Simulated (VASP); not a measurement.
Bulk C (diamond), without vacuum, strained like a (110) film: the strain is along the in-plane [001] axis, the other in-plane axis is held at its unstrained length, and the normal axis and ions are relaxed with PBEsol. Gaps from mBJ in VASP (PAW), over mesh and path in the film cell's folded zone.

```csv
strain (%),gap (eV)
-1,4.697
+1,4.804
```

**Question.** Take the line through the two rows and predict the gap at -2 %.

**Answer.** The slope is 0.054 eV per cent, which gives 4.751 + (0.054)(-2) = 4.64 eV. The run gave 4.42 eV, -0.22 eV from the line, so the dependence isn't linear over this range; another valley or band may have taken over.

The compound is C in the diamond structure.
